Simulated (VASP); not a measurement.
Calculation: optB86b-vdW, VASP's PBE PAW potentials (set 64) (plane waves; VASP 6.6.1).

The input files of a VASP run:

INCAR:
```
LREAL = F   ! projection in real space or not
ALGO = Normal   ! blocked Davidson
AGGAC = 0.0
LWAVE = F
PREC = Accurate
LCHARG = F
PARAM1 = 0.1234
LMAXMIX = 4
LUSE_VDW = T
GGA = MK
ICHARG = 11   ! fixed density
LORBIT = 11   ! lm-projected
SYSTEM = Nb
SIGMA = 0.05
ISMEAR = 0
LASPH = T   ! aspherical one-centre terms
NELM = 100   ! most electronic steps
PARAM2 = 1.0
ENCUT = 520   ! plane-wave cut-off (eV)
EDIFF = 1E-7   ! SCF stop (eV)
```

### KPOINTS
```
k-points along high-symmetry lines
15
Line-mode
Reciprocal
  0.000000   0.000000   0.000000 ! GAMMA
  0.500000  -0.500000   0.500000 ! H

  0.500000  -0.500000   0.500000 ! H
  0.000000  -0.000000   0.500000 ! N

  0.000000  -0.000000   0.500000 ! N
  0.000000   0.000000   0.000000 ! GAMMA

  0.000000   0.000000   0.000000 ! GAMMA
  0.250000   0.250000   0.250000 ! P

  0.250000   0.250000   0.250000 ! P
  0.500000  -0.500000   0.500000 ! H

  0.250000   0.250000   0.250000 ! P
  0.000000  -0.000000   0.500000 ! N
```

File POSCAR:
```
Nb
1
   -1.6439818840     1.6439818840     1.6439818840
    1.6439818840    -1.6439818840     1.6439818840
    1.6439818840     1.6439818840    -1.6439818840
Nb
1
Direct
  0.0000000000   0.0000000000   0.0000000000
```

POTCAR, in this order: Nb_sv (PBE.64 set). Program: vasp_std. Read from the step before: CHGCAR.

The run wrote:

**OUTCAR**
```
 ion  position               nearest neighbor table
   1  0.000  0.000  0.000-
  LATTYP: Found a body centered cubic cell.
 ALAT       =     3.2879637680
 Subroutine PRICEL returns:
 Original cell was already a primitive cell.
 Subroutine GETGRP returns: Found 48 space group operations
The static configuration has the point symmetry O_h .
The dynamic configuration has the point symmetry O_h .
 Subroutine INISYM returns: Found 48 space group operations
   k-points           NKPTS =     90   k-points in BZ     NKDIM =     90   number of bands    NBANDS=     10
   number of dos      NEDOS =    301   number of ions     NIONS =      1
   total plane-waves  NPLWV =  13824
   dimension x,y,z NGX =    24 NGY =   24 NGZ =   24
   dimension x,y,z NGXF=    48 NGYF=   48 NGZF=   48
   ions per type =               1
   PREC   = accura    normal or accurate (medium, high low for compatibility)
   ISTART =      0    job   : 0-new  1-cont  2-samecut
   ICHARG =     11    charge: 1-file 2-atom 10-const
   ISPIN  =      1    spin polarized calculation?
   LNONCOLLINEAR =      F non collinear calculations
   LSORBIT =      F    spin-orbit coupling
   INIWAV =      1    electr: 0-lowe 1-rand  2-diag
   ENCUT  =  520.0 eV  38.22 Ry    6.18 a.u.   5.29  5.29  5.29*2*pi/ulx,y,z
   NELM   =    100;   NELMIN=  2; NELMDL= -5     # of ELM steps
...
```

### OSZICAR
```
       N       E                     dE             d eps       ncg     rms          rms(c)
DAV:   1     0.122344538145E+03    0.12234E+03   -0.76239E+03  1816   0.131E+03
DAV:   2    -0.241396503935E+01   -0.12476E+03   -0.12067E+03  1874   0.455E+02
DAV:   3    -0.814005194167E+01   -0.57261E+01   -0.55036E+01  2752   0.819E+01
DAV:   4    -0.843413474893E+01   -0.29408E+00   -0.28813E+00  2436   0.162E+01
DAV:   5    -0.844452731472E+01   -0.10393E-01   -0.10363E-01  2732   0.253E+00
DAV:   6    -0.844480586092E+01   -0.27855E-03   -0.27842E-03  2508   0.359E-01
DAV:   7    -0.844481142802E+01   -0.55671E-05   -0.55668E-05  2678   0.431E-02
DAV:   8    -0.844481150368E+01   -0.75660E-07   -0.76489E-07  2452   0.484E-03
   1 F= -.84448115E+01 E0= -.84418828E+01  d E =-.585748E-02
```

**OUTCAR**
```
 val. band max:       11.6357064938   @ k =   0.0000   0.0000   0.0000

 cond. band min:      11.6624055641   @ k =   0.1429   0.1429   0.3571



 k-point     1 :       0.0000    0.0000    0.0000
  band No.  band energies     occupation
      1     -43.0148      2.00000
      2     -18.3049      2.00000
      3     -18.3049      2.00000
      4     -18.3049      2.00000
      5       5.3576      2.00000
      6      11.6357      1.20450
      7      11.6357      1.20448
      8      11.6357      1.20448
      9      14.5932      0.00000
     10      14.5932      0.00000

 k-point     2 :       0.0357   -0.0357    0.0357
  band No.  band energies     occupation
      1     -43.0085      2.00000
      2     -18.3320      2.00000
      3     -18.3166      2.00000
      4     -18.3166      2.00000
      5       5.4656      2.00000
      6      11.6234      1.45612
      7      11.6234      1.45611
      8      11.6837      0.27150
      9      14.4266      0.00000
     10      14.6486      0.00000

 k-point     3 :       0.0714   -0.0714    0.0714
  band No.  band energies     occupation
      1     -42.9898      2.00000
      2     -18.4091      2.00000
      3     -18.3511      2.00000
      4     -18.3511      2.00000
      5       5.7808      2.00000
      6      11.5968      1.82632
      7      11.5968      1.82631
      8      11.8271      0.00000
      9      13.9662      0.00000
     10      14.8092      0.00000

 k-point     4 :       0.1071   -0.1071    0.1071
  band No.  band energies     occupation
      1     -42.9601      2.00000
      2     -18.5255      2.00000
      3     -18.4069      2.00000
      4     -18.4069      2.00000
      5       6.2760      2.00000
      6      11.5820      1.92463
      7      11.5820      1.92462
      8      12.0633      0.00000
      9      13.3021      0.00000
     10      15.0561      0.00000

 k-point     5 :       0.1429   -0.1429    0.1429
  band No.  band energies     occupation
...
```

The density is held fixed in this step, so its total energy and stress have no physical meaning. The occupations come from a Fermi level set by the k-points of the path alone, not by a mesh over the whole zone, so they aren't the metal's true fillings. The valence and conduction band edges printed from them don't mark a gap: Nb is a metal.

The compound is Nb in the bcc structure. It was relaxed first.
